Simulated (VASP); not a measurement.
These are PBEsol GGA, VASP's PBE PAW potentials (set 64) (plane waves; VASP) values and carry that method's errors.

A VASP calculation is set up with these files.

**INCAR**
```
SYSTEM = Mg2Si
PREC = Accurate
ENCUT = 520
EDIFF = 1E-7
NELM = 100
ALGO = Normal
LREAL = .FALSE.
LASPH = .TRUE.
ISMEAR = 0
SIGMA = 0.05
GGA = PS
LWAVE = .FALSE.
LCHARG = .FALSE.
ISIF = 2
```

**POSCAR**
```
Mg2Si
1
    0.0000000000     3.2233035498     3.2233035498
    3.2233035498     0.0000000000     3.2233035498
    3.2233035498     3.2233035498     0.0000000000
Mg Si
2 1
Direct
  0.2500000000   0.2500000000   0.2500000000
  0.7500000000   0.7500000000   0.7500000000
  0.0000000000   1.0000000000   0.0000000000
```

**KPOINTS**
```
Automatic mesh
0
Gamma
7 7 7
0 0 0
```

POTCAR, in this order: Mg Si (PBE.64 set). Program: vasp_std.

**Question.** What does the run give for the energy per atom (σ→0), pressure?

**Answer.** 
```json
{
  "energy per atom (σ→0)": "-3.209 eV/atom",
  "pressure": "-2.90 GPa"
}
```

File OSZICAR:
```
...
DAV:   7    -0.963156075980E+01    0.70562E-01   -0.36215E-01   416   0.262E+00    0.847E-01
DAV:   8    -0.962814505211E+01    0.34157E-02   -0.99098E-03   344   0.715E-01    0.202E-01
DAV:   9    -0.962811767311E+01    0.27379E-04   -0.20698E-04   480   0.957E-02    0.135E-01
DAV:  10    -0.962814139024E+01   -0.23717E-04   -0.79885E-05   400   0.488E-02    0.597E-02
DAV:  11    -0.962813878549E+01    0.26047E-05   -0.50527E-06   360   0.125E-02    0.198E-02
DAV:  12    -0.962813825492E+01    0.53057E-06   -0.18116E-06   392   0.658E-03    0.159E-03
DAV:  13    -0.962813823945E+01    0.15475E-07   -0.54938E-08   264   0.156E-03
   1 F= -.96281382E+01 E0= -.96281382E+01  d E =-.787143E-07
```

The compound is Mg2Si in the antifluorite structure. This cell is one point of a volume scan, at 1.06 of the reference volume.
